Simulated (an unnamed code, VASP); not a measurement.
# Cross-check of Si between VASP and the unnamed code

One calculation is typed for both programs; each brings its own data sets. How far apart do they land? The cell is taken from a series of runs on this material, whose earlier steps may have relaxed, scaled, displaced or heated it; both programs get it as it stands.

Main program and level: unnamed code; plane waves, with VASP 6.6.1 beside it; RPBE with D3(BJ).

**1. Set-up**

The cell holds 134 atoms: 134 Si. Cell: a = 31.596 Å, b = 31.596 Å, c = 16.170 Å, α = 90.0°, β = 90.0°, γ = 120.0°. It derives from Si (silicene). Vacuum lies along c.

**2. VASP: single point, RPBE with D3(BJ)**

A single point takes one fixed geometry, so differences don't come from the geometry; what else differs is listed under the comparison.

Lines of VASP's logs that name or quote its potential files are left out.

Input file INCAR:

```
SYSTEM = Si
PREC = Accurate
ENCUT = 400
EDIFF = 1E-06
NELM = 120
ISMEAR = 0
SIGMA = 0.025
LREAL = Auto
ALGO = Normal
GGA = RP
IVDW = 12
NBANDS = 361
LORBIT = 11
LWAVE = .FALSE.
LCHARG = .FALSE.
ISIF = 2
LASPH = .TRUE.
GGA_COMPAT = .FALSE.
```

Input file POSCAR:

```
Si
1.0
   31.5955000000      0.0000000000      0.0000000000
  -15.7977500000     27.3625100000      0.0000000000
    0.0000000000      0.0000000000     16.1700000000
Si
134
Direct
    0.0728800000      0.6391100000      0.4210600000
    0.0972400000      0.5908500000      0.3487000000
    0.0989700000      0.7807900000      0.4364600000
    0.1261500000      0.7266100000      0.4027800000
    0.1309500000      0.9195900000      0.4214400000
    0.1559200000      0.8622700000      0.4014400000
    0.1628900000      0.0536200000      0.4206600000
    0.1857200000      0.9979400000      0.3781000000
    0.0572900000      0.0844300000      0.4282700000
    0.0800800000      0.0254700000      0.4027900000
    0.0801800000      0.2106600000      0.4193600000
    0.1104100000      0.1611900000      0.3775400000
    0.1063700000      0.3458600000      0.4279300000
    0.1378700000      0.2934600000      0.4096100000
    0.1424800000      0.4850100000      0.4105700000
    0.1666000000      0.4279300000      0.4063200000
    0.1732300000      0.6236400000      0.4172100000
    0.1990900000      0.5656100000      0.3967700000
    0.2080600000      0.7497600000      0.4070000000
    0.2281300000      0.6955000000      0.3477800000
    0.2394000000      0.8951800000      0.4266300000
    0.2619600000      0.8345000000      0.4166300000
    0.2636000000      0.0162000000      0.4237600000
    0.2894200000      0.9672600000      0.3564700000
    0.1862000000      0.1818400000      0.4292300000
    0.2124000000      0.1317800000      0.3706500000
    0.2197600000      0.3182900000      0.4428100000
    0.2419700000      0.2630800000      0.3967300000
    0.2506600000      0.4578400000      0.4013000000
    0.2738900000      0.3992200000      0.4038500000
[... 98 atom lines left out ...]
    0.9845800000      0.2474700000      0.4204600000
    0.0024900000      0.1881300000      0.3744000000
    0.0117000000      0.3738100000      0.4194500000
    0.0346900000      0.3225600000      0.3559700000
    0.0476300000      0.5204600000      0.4255400000
    0.0616400000      0.4571700000      0.3916700000
```

Input file KPOINTS:

```
Automatic mesh
0
Gamma
3 3 1
0 0 0
```

The projector-augmented-wave data sets are Si (PBE family, release 64).

On the command line:

```bash
> export OMP_NUM_THREADS=3
> mpirun -np 1 vasp_std
```

Numbers of over 12 decimals in the logs are rounded to 6 here.

Output:

```text
[banner, memory and clock lines left out]
running    1 mpi-ranks, on    1 nodes
[...]
Offloading initialized ...    1 GPUs detected
[...]
|                                                                             |
|               ----> ADVICE to this user running VASP <----                  |
|                                                                             |
|     You enforced a specific xc type in the INCAR file but a different       |
|     [... a line on the potential file left out ...]
|     I HOPE YOU KNOW WHAT YOU ARE DOING!                                     |
|                                                                             |

 LDA part: xc-table for (Slater+PW92), standard interpolation
 POSCAR, INCAR and KPOINTS ok, starting setup
[...]
entering main loop
       N       E                     dE             d eps       ncg     rms          rms(c)
DAV:   1     0.272711321370E+04    0.27271E+04   -0.12826E+05  3754   0.799E+02
DAV:   2    -0.238439756059E+03   -0.29656E+04   -0.28519E+04  5124   0.166E+02
DAV:   3    -0.610676531920E+03   -0.37224E+03   -0.36854E+03  4100   0.568E+01
DAV:   4    -0.625173696745E+03   -0.14497E+02   -0.14417E+02  4852   0.140E+01
[...]
DAV:  26    -0.606159471238E+03   -0.17328E-04   -0.87079E-07  2548   0.730E-04    0.994E-04
DAV:  27    -0.606159474946E+03   -0.37083E-05   -0.13974E-07  2660   0.359E-04    0.205E-04
DAV:  28    -0.606159475118E+03   -0.17163E-06   -0.21337E-08  2436   0.170E-04
   1 F= -.74632463E+03 E0= -.74632457E+03  d E =-.122029E-03
```

Parts of OUTCAR (step 2):

```text
  FREE ENERGIE OF THE ION-ELECTRON SYSTEM (eV)
  ---------------------------------------------------
  free  energy   TOTEN  =      -746.3246322605 eV

  energy  without entropy=     -746.3245102317  energy(sigma->0) =     -746.32457125
```

**3. The unnamed code: single point, RPBE with D3(BJ)**

The unnamed code runs on its default PAW (the set named soft_2) files.

The same cell, functional, mesh and smearing now go to the unnamed code, which takes its cutoff from its data sets.

Input file input.yaml:

```yaml
crystal:
  lattice:
    - [31.5955, 0.0, 0.0]
    - [-15.79775, 27.36251, 0.0]
    - [0.0, 0.0, 16.17]
  atoms:
    - { symbol: Si, position: [0.07288, 0.63911, 0.42106] }
    - { symbol: Si, position: [0.09724, 0.59085, 0.3487] }
    - { symbol: Si, position: [0.09897, 0.78079, 0.43646] }
    - { symbol: Si, position: [0.12615, 0.72661, 0.40278] }
    - { symbol: Si, position: [0.13095, 0.91959, 0.42144] }
    - { symbol: Si, position: [0.15592, 0.86227, 0.40144] }
    - { symbol: Si, position: [0.16289, 0.05362, 0.42066] }
    - { symbol: Si, position: [0.18572, 0.99794, 0.3781] }
    - { symbol: Si, position: [0.05729, 0.08443, 0.42827] }
    - { symbol: Si, position: [0.08008, 0.02547, 0.40279] }
    - { symbol: Si, position: [0.08018, 0.21066, 0.41936] }
    - { symbol: Si, position: [0.11041, 0.16119, 0.37754] }
    - { symbol: Si, position: [0.10637, 0.34586, 0.42793] }
    - { symbol: Si, position: [0.13787, 0.29346, 0.40961] }
    - { symbol: Si, position: [0.14248, 0.48501, 0.41057] }
    - { symbol: Si, position: [0.1666, 0.42793, 0.40632] }
    - { symbol: Si, position: [0.17323, 0.62364, 0.41721] }
    - { symbol: Si, position: [0.19909, 0.56561, 0.39677] }
    - { symbol: Si, position: [0.20806, 0.74976, 0.407] }
    - { symbol: Si, position: [0.22813, 0.6955, 0.34778] }
    - { symbol: Si, position: [0.2394, 0.89518, 0.42663] }
    - { symbol: Si, position: [0.26196, 0.8345, 0.41663] }
    - { symbol: Si, position: [0.2636, 0.0162, 0.42376] }
    - { symbol: Si, position: [0.28942, 0.96726, 0.35647] }
    - { symbol: Si, position: [0.1862, 0.18184, 0.42923] }
    - { symbol: Si, position: [0.2124, 0.13178, 0.37065] }
    - { symbol: Si, position: [0.21976, 0.31829, 0.44281] }
    - { symbol: Si, position: [0.24197, 0.26308, 0.39673] }
    - { symbol: Si, position: [0.25066, 0.45784, 0.4013] }
    - { symbol: Si, position: [0.27389, 0.39922, 0.40385] }
[... 98 atom lines left out ...]
    - { symbol: Si, position: [0.98458, 0.24747, 0.42046] }
    - { symbol: Si, position: [0.00249, 0.18813, 0.3744] }
    - { symbol: Si, position: [0.0117, 0.37381, 0.41945] }
    - { symbol: Si, position: [0.03469, 0.32256, 0.35597] }
    - { symbol: Si, position: [0.04763, 0.52046, 0.42554] }
    - { symbol: Si, position: [0.06164, 0.45717, 0.39167] }
kpoints:
  mp_grid: { grid: [3, 3, 1] }
hamiltonian:
  xc: rpbe
  dispersion: d3bj
scf:
  occupations: { method: gaussian, width: 0.025 }
output:
  forces: true
  eigenvalues: true
  write_density: true
  write_potential: true
  volumetric_format: npy
```

On the command line:

```bash
> dft run input.yaml --threads 5 --pin off --max-ram 81920MiB --backend cuda --events-out ev --progress --plain --runs-dir out
```

Output:

```text
Engine: dft, x86_64-unknown-linux-gnu
Pseudopotentials: kind: paw
Pseudopotential: Si, paw, valence charge 4, recommended cutoff 420 eV (normal), Si.paw
Functional definition: RPBE
  parameter kappa = 0.804
  parameter beta = 0.066725
  exchange = rpbe_x(kappa = kappa, mu = beta*pi^2/3)
  correlation = pbe_c(beta = beta)
GPU FFT provider: cuFFT
GPU libraries: cuBLAS 13.8.2, cuFFT 12.4.0, cuSOLVER 12.3.4
Crystal: 134 atoms, lattice volume = 13979.485 Å³
Basis set: ecut = 420 eV, 273229 PW (Γ), exchange–correlation on 432×432×240 points (8 copies of the dense FFT grid, shifted against one another)
Bands: 402, of which v1, the nominal top of the filled ones, is band 268 counted from 1 (267 counted from 0)
Symmetry: 1 space group operations
Space group: P1 (ITA 1), of the structure as read, at distance tolerance 2.4e-4 Å
k-points: 5 of 9 (time reversal used)
Non-local potential: Si, projectors of the file, l = 0: 2, l = 1: 2, l = 2: 2
PAW form: soft (Blöchl's): semilocal exchange-correlation on the pseudo side does not see the compensation charge
PAW frozen core: Si, regenerated for the run's functional, and the local potential with it (the file was generated under x = pbe(κ = 0.804, μ = 0.219515), c = pbe(β = 0.066725))
PAW one-centre angular grid: Si, 110 points (default); XC on 64 Gauss nodes
Initial density: superposition of atomic densities (neutral atoms: chi_scale 0, normalization atom), corrected by the library's trained network
Initial wavefunctions: pseudopotential atomic-orbital guess
GPU buffer pool allocated for 5598720 grid points (all kernels)
GPU transforms: local potential and band sums: pruned to the plane-wave sphere, on 216×216×120
GPU projectors: on the FFT box's points about the atoms, with room for 883730 of them (8 bands a pass); a geometry past the room, sums that fail their trial, or a want of GPU memory keeps the tables, and a block in half precision can take them where they are the faster
Functional: x = rpbe, c = pbe(β = 0.066725)
SCF iter   1: F=—  HF=-85668.039852 eV  |F-HF|=—  |Δ(HF+E_count)|=         —  Δρ=1.69e-3  dr2=9.54e-1  ethr=1.77e-3  ⟨swp⟩=7.0  Hψ=10193  notcnv=0  defer=373
preconditioner: auto → Resta (q_TF=auto, 1.584 Å⁻¹)  ε∞=2.2  [insulator: Δε(μ)=0.104 eV  Ē_g=6.756 eV  σ=0.025 eV  W_gap=1.00  n_scr=926 (ndim 8)  ℏωp=7.3 eV  f_vac=0.672  D(μ)=0.26/eV (n_scr^D=0)  ε∞_Penn≈2.2  vacuum switching on, ρ_ref=3.3e-3 e/Å³]
SCF iter   2: F=—  HF=-85668.081145 eV  |F-HF|=—  |Δ(HF+E_count)|=   4.13e-2  Δρ=8.11e-4  dr2=4.80e-1  ethr=1.78e-4  ⟨swp⟩=4.0  Hψ=3742  notcnv=0  defer=623
SCF iter   3: F=—  HF=-85668.044310 eV  |F-HF|=—  |Δ(HF+E_count)|=   3.68e-2  Δρ=5.94e-4  dr2=7.98e-1  ethr=8.96e-5  ⟨swp⟩=6.2  Hψ=2726  notcnv=0  defer=625
SCF iter   4: F=—  HF=-85667.964665 eV  |F-HF|=—  |Δ(HF+E_count)|=   7.96e-2  Δρ=3.09e-4  dr2=1.41e-1  ethr=8.96e-5  ⟨swp⟩=2.6  Hψ=2746  notcnv=0  defer=623
SCF iter   5: F=—  HF=-85667.957703 eV  |F-HF|=—  |Δ(HF+E_count)|=   6.96e-3  Δρ=1.50e-4  dr2=8.25e-3  ethr=2.63e-5  ⟨swp⟩=2.0  Hψ=1684  notcnv=0  defer=623
SCF iter   6: F=—  HF=-85667.964563 eV  |F-HF|=—  |Δ(HF+E_count)|=   6.86e-3  Δρ=8.83e-5  dr2=3.30e-3  ethr=1.54e-6  ⟨swp⟩=2.0  Hψ=2039  notcnv=0  defer=623
SCF iter   7: F=—  HF=-85667.963519 eV  |F-HF|=—  |Δ(HF+E_count)|=   1.04e-3  Δρ=3.85e-5  dr2=1.25e-3  ethr=6.15e-7  ⟨swp⟩=2.0  Hψ=2086  notcnv=0  defer=623
SCF iter   8: F=—  HF=-85667.965766 eV  |F-HF|=—  |Δ(HF+E_count)|=   2.25e-3  Δρ=2.24e-5  dr2=1.00e-3  ethr=2.32e-7  ⟨swp⟩=2.0  Hψ=2046  notcnv=0  defer=623
SCF iter   9: F=—  HF=-85667.964845 eV  |F-HF|=—  |Δ(HF+E_count)|=   9.21e-4  Δρ=1.40e-5  dr2=6.13e-5  ethr=1.87e-7  ⟨swp⟩=2.0  Hψ=1666  notcnv=0  defer=623
SCF iter  10: F=—  HF=-85667.964467 eV  |F-HF|=—  |Δ(HF+E_count)|=   3.78e-4  Δρ=8.55e-6  dr2=2.27e-5  ethr=1.14e-8  ⟨swp⟩=2.0  Hψ=2775  notcnv=0  defer=623
SCF iter  11: F=—  HF=-85667.964467 eV  |F-HF|=—  |Δ(HF+E_count)|=   6.43e-7  Δρ=4.15e-6  dr2=1.30e-5  ethr=4.24e-9  ⟨swp⟩=2.0  Hψ=2542  notcnv=0  defer=623
SCF iter  12: F=—  HF=-85667.964466 eV  |F-HF|=—  |Δ(HF+E_count)|=   6.78e-7  Δρ=2.12e-6  dr2=3.19e-6  ethr=2.43e-9  ⟨swp⟩=2.0  Hψ=2014  notcnv=0  defer=623
SCF iter  13: F=—  HF=-85667.964466 eV  |F-HF|=—  |Δ(HF+E_count)|=   1.54e-7  Δρ=1.40e-6  dr2=1.71e-6  ethr=5.95e-10  ⟨swp⟩=2.0  Hψ=2276  notcnv=0  defer=623
SCF iter  14: F=—  HF=-85667.964466 eV  |F-HF|=—  |Δ(HF+E_count)|=   7.64e-8  Δρ=9.47e-7  dr2=2.74e-7  ethr=3.18e-10  ⟨swp⟩=2.0  Hψ=1635  notcnv=0  defer=623
SCF iter  15: F=—  HF=-85667.964466 eV  |F-HF|=—  |Δ(HF+E_count)|=   1.58e-7  Δρ=5.48e-7  dr2=2.60e-7  ethr=1.87e-11  ⟨swp⟩=29.6  Hψ=22531  notcnv=0
SCF iter  16: F=-85667.964466 eV  HF=-85667.964466 eV  |F-HF|=2.39e-8  |Δ(HF+E_count)|=   5.00e-8  Δρ=2.80e-7  dr2=3.51e-8  ethr=1.87e-11  ⟨swp⟩=7.0  Hψ=11287  notcnv=0
SCF 1 converged in 16 iterations: F = -85667.964466 eV  dr2 = 3.51e-8
[...]
k-point 2: bands = [... 264 lower, -2.8478, -2.8091, -2.6682, -2.6228, -2.2556, -2.2101, -2.0954, -2.0830, ... 130 higher]
  k-point 4: bands = [... 264 lower, -2.8583, -2.7974, -2.6641, -2.6310, -2.2407, -2.2153, -2.1014, -2.0598, ... 130 higher]
```

It took 41 s on 1 × NVIDIA H100 80GB HBM3 with 5 threads of AMD EPYC 7R13 (Zen 3), shared host; peak memory 3.7 GiB.

Reading the cycles: dr2 is the Hartree energy of the density residual (eV), the measure of convergence; HF is the Harris–Foulkes estimate of the energy, which meets the free energy F at convergence.

**4. Differences**

Known differences besides the potentials themselves: the cutoff is 420 eV in the unnamed code and 400 eV in VASP (PREC = Accurate, projectors in real space); the unnamed code makes its cores anew for this functional, VASP keeps those of its PBE data sets. Total energies have different zeros and are not compared.

Both answers:

```
              quantity  unnamed  VASP  difference
gap on the k mesh (eV)   0.099  0.099       0.000
```

Forces on 8 of the 134 atoms, those with the largest forces and the largest differences (eV/Å; atoms numbered as in POSCAR):

```
atom         unnamed x, y, z            VASP x, y, z
 Si1   -0.472, 1.050, -0.882   -0.474, 1.049, -0.895
 Si2     0.035, 0.110, 1.376     0.032, 0.110, 1.400
Si24    -0.019, 0.088, 1.158    -0.017, 0.086, 1.181
Si43  -0.660, -0.978, -0.850  -0.658, -0.978, -0.863
Si46   -0.162, -0.010, 1.374   -0.162, -0.013, 1.398
Si52    0.077, -0.110, 1.309    0.079, -0.107, 1.332
Si65    1.051, 0.096, -0.703    1.052, 0.098, -0.716
Si93   0.822, -0.085, -1.047   0.822, -0.083, -1.062
```

The forces differ by 7.6 meV/Å r.m.s., which is 1.6 % of the r.m.s. force of 0.464 eV/Å (both taken over all components). A gap on the mesh is an upper bound, since the band edges may lie between its points. Where the cell holds vacuum, a pressure given here is an average over it and none of the material.

**5. Summary of results**

```
r.m.s. force difference (single point, RPBE with D3(BJ)) : 1.6 % of the r.m.s. force
```

**Reading.** The r.m.s. force difference is 1.6 % of the r.m.s. force (single point, RPBE with D3(BJ)), within the 3 % picked in this series as the mark of a large difference. How closely two codes agree says nothing of how well the functional describes the real material.

[Lines on the potential files, build, host, timing and source positions are cut from VASP's logs without a mark.]

[Logs are printed without paths, hosts, clocks, repeated set-up lines and the standing remarks that a program may print on its own settings, such as how far it seeks lower states.]

[Hosts, paths, dates, database ids (printed as entryN), source tags and the programs' standing remarks are cut or masked in the printed files.]

[VASP runs that did not converge can be left out without a line of their own.]
